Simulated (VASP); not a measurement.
These are optB88-vdW, VASP's PBE PAW potentials (set 64) (plane waves; VASP 6.6.1) values and carry that method's errors.

A VASP calculation is set up with these files.

### INCAR
```
AGGAC  =  0.0
ALGO  =  Normal
EDIFF  =  1E-7
ENCUT  =  520
GGA  =  BO
ISIF  =  2
ISMEAR  =  0
LASPH  =  .TRUE.
LCHARG  =  .FALSE.
LMAXMIX  =  4
LREAL  =  .FALSE.
LUSE_VDW  =  .TRUE.
LWAVE  =  .FALSE.
NELM  =  100
PARAM1  =  0.1833333333
PARAM2  =  0.22
PREC  =  Accurate
SIGMA  =  0.05
SYSTEM  =  TlCl
```

POSCAR:
```
TlCl
1.0
  3.7974089665   0.0000000000   0.0000000000
  0.0000000000   3.7974089665   0.0000000000
  0.0000000000   0.0000000000   3.7974089665
Tl Cl
1 1
Direct
  0.0000000000   0.0000000000   0.0000000000
  0.5000000000   0.5000000000   0.5000000000
```

### KPOINTS
```
Automatic mesh
0
Gamma
7 7 7
0 0 0
```

POTCAR, in this order: Tl_d Cl (PBE.64 set). Program: vasp_std.

The resulting files:

File OUTCAR:
```
 ion  position               nearest neighbor table
   1  0.000  0.000  0.000-   2 3.29   2 3.29   2 3.29   2 3.29   2 3.29   2 3.29   2 3.29   2 3.29
  LATTYP: Found a simple cubic cell.
 ALAT       =     3.7974089665
 Subroutine PRICEL returns:
 Original cell was already a primitive cell.
 Subroutine GETGRP returns: Found 48 space group operations
The static configuration has the point symmetry O_h .
The dynamic configuration has the point symmetry O_h .
 Subroutine INISYM returns: Found 48 space group operations
 Subroutine IBZKPT returns following result:
 Found     20 irreducible k-points:

 Following reciprocal coordinates:
            Coordinates               Weight
  0.000000  0.000000  0.000000      1.000000
  0.142857  0.000000  0.000000      6.000000
  0.285714  0.000000  0.000000      6.000000
  0.428571  0.000000  0.000000      6.000000
  0.142857  0.142857  0.000000     12.000000
  0.285714  0.142857  0.000000     24.000000
  0.428571  0.142857  0.000000     24.000000
  0.285714  0.285714  0.000000     12.000000
  0.428571  0.285714  0.000000     24.000000
  0.428571  0.428571  0.000000     12.000000
  0.142857  0.142857  0.142857      8.000000
  0.285714  0.142857  0.142857     24.000000
  0.428571  0.142857  0.142857     24.000000
  0.285714  0.285714  0.142857     24.000000
  0.428571  0.285714  0.142857     48.000000
  0.428571  0.428571  0.142857     24.000000
  0.285714  0.285714  0.285714      8.000000
  0.428571  0.285714  0.285714     24.000000
  0.428571  0.428571  0.285714     24.000000
  0.428571  0.428571  0.428571      8.000000
   k-points           NKPTS =     20   k-points in BZ     NKDIM =     20   number of bands    NBANDS=     14
   number of dos      NEDOS =    301   number of ions     NIONS =      2
   total plane-waves  NPLWV =  21952
   dimension x,y,z NGX =    28 NGY =   28 NGZ =   28
   dimension x,y,z NGXF=    56 NGYF=   56 NGZF=   56
...
```

### OSZICAR
```
       N       E                     dE             d eps       ncg     rms          rms(c)
DAV:   1     0.106907060391E+03    0.10691E+03   -0.10123E+04   576   0.126E+03
DAV:   2     0.242338209001E+01   -0.10448E+03   -0.10042E+03   716   0.262E+02
DAV:   3    -0.177031537403E+01   -0.41937E+01   -0.41877E+01   602   0.472E+01
DAV:   4    -0.180102470235E+01   -0.30709E-01   -0.30708E-01   698   0.482E+00
DAV:   5    -0.180143614012E+01   -0.41144E-03   -0.41144E-03   638   0.540E-01    0.325E+00
DAV:   6    -0.141381958751E+01    0.38762E+00   -0.81054E-01   632   0.538E+00    0.204E+00
DAV:   7    -0.139189864417E+01    0.21921E-01   -0.15455E-01   584   0.214E+00    0.126E+00
DAV:   8    -0.139196766534E+01   -0.69021E-04   -0.22110E-02   620   0.122E+00    0.205E-01
DAV:   9    -0.139149445403E+01    0.47321E-03   -0.19261E-03   668   0.269E-01    0.978E-02
DAV:  10    -0.139167877289E+01   -0.18432E-03   -0.59048E-04   602   0.160E-01    0.280E-02
DAV:  11    -0.139167770030E+01    0.10726E-05   -0.29575E-05   644   0.458E-02    0.769E-03
DAV:  12    -0.139167815440E+01   -0.45410E-06   -0.26675E-06   620   0.131E-02    0.310E-03
DAV:  13    -0.139167839388E+01   -0.23948E-06   -0.38804E-07   590   0.578E-03    0.118E-03
DAV:  14    -0.139167836906E+01    0.24825E-07   -0.46313E-08   376   0.157E-03
   1 F= -.13916784E+01 E0= -.13916784E+01  d E =-.129219E-11
```

File OUTCAR:
```
------------------------ aborting loop because EDIFF is reached ----------------------------------------
  FORCE on cell =-STRESS in cart. coord.  units (eV):
  Direction    XX          YY          ZZ          XY          YZ          ZX
  --------------------------------------------------------------------------------------
  Total        0.3016666      0.3016666      0.3016666      0.0000000      0.0000000      0.0000000
  in kB        8.8262394      8.8262394      8.8262394      0.0000000      0.0000000      0.0000000
  external PRESSURE =       8.8262394 kB  Pullay stress =       0.0000000 kB
  volume of cell :       54.76
      direct lattice vectors                 reciprocal lattice vectors
     3.797408966  0.000000000  0.000000000     0.263337452  0.000000000  0.000000000
     0.000000000  3.797408966  0.000000000     0.000000000  0.263337452  0.000000000
     0.000000000  0.000000000  3.797408966     0.000000000  0.000000000  0.263337452
  FREE ENERGIE OF THE ION-ELECTRON SYSTEM (eV)
  ---------------------------------------------------
  free  energy   TOTEN  =        -1.3916783691 eV

  energy  without entropy=       -1.3916783691  energy(sigma->0) =       -1.39167837
```
(Selected blocks of OUTCAR.)

The compound is TlCl in the CsCl type structure. This cell is one point of a volume scan, at 0.97 of the reference volume.
